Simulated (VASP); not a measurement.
OSZICAR of a VASP run on SrBrF (space group P4/nmm):

### OSZICAR
```
       N       E                     dE             d eps       ncg     rms          rms(c)
DAV:   1     0.359915726851E+03    0.35992E+03   -0.23980E+04  1344   0.158E+03
DAV:   2    -0.128231967822E+01   -0.36120E+03   -0.35309E+03  1696   0.356E+02
DAV:   3    -0.301174524343E+02   -0.28835E+02   -0.28746E+02  1648   0.983E+01
DAV:   4    -0.316834034112E+02   -0.15660E+01   -0.15640E+01  2160   0.180E+01
DAV:   5    -0.317284719180E+02   -0.45069E-01   -0.45056E-01  1768   0.265E+00    0.324E+01
DAV:   6    -0.301338958152E+02    0.15946E+01   -0.77113E+00  1560   0.151E+01    0.228E+01
DAV:   7    -0.301074536102E+02    0.26442E-01   -0.67224E-01  1768   0.460E+00    0.116E+01
DAV:   8    -0.300898742994E+02    0.17579E-01   -0.12209E-01  1512   0.267E+00    0.162E+00
DAV:   9    -0.300899820126E+02   -0.10771E-03   -0.19551E-02  1776   0.800E-01    0.376E-01
DAV:  10    -0.300911120768E+02   -0.11301E-02   -0.26295E-03  1776   0.306E-01    0.190E-01
DAV:  11    -0.300914852841E+02   -0.37321E-03   -0.52423E-04  1824   0.130E-01    0.587E-02
DAV:  12    -0.300915298488E+02   -0.44565E-04   -0.63779E-05  1736   0.470E-02    0.254E-02
DAV:  13    -0.300915433896E+02   -0.13541E-04   -0.22468E-05  1584   0.311E-02    0.996E-03
DAV:  14    -0.300915452528E+02   -0.18633E-05   -0.25056E-06  1448   0.878E-03    0.440E-03
DAV:  15    -0.300915453985E+02   -0.14572E-06   -0.39552E-07   960   0.396E-03
   1 F= -.30091545E+02 E0= -.30091545E+02  d E =-.108402E-17  mag=    -0.0000    -0.0000    -0.0000
       N       E                     dE             ncg
       N       E                     dE             ncg
       N       E                     dE             ncg
       N       E                     dE             ncg
```

Which electronic solver shows in the log?

It is blocked Davidson (ALGO = Normal, or the opening steps of other solvers). The INCAR had ALGO = Normal.

How was spin treated?

With non-collinear spinors: mag has three components.

Can the final energy be trusted as converged?

The calculation finished and met its thresholds. It stopped with EDIFF = 1E-6, NELM = 100 (PBEsol GGA with spin-orbit coupling, plane waves, VASP's PBE PAW potentials (set 64)).

The structure comes from a computed database's SrBrF entry (P4/nmm); how it stands against other phases isn't given here. It was relaxed first.
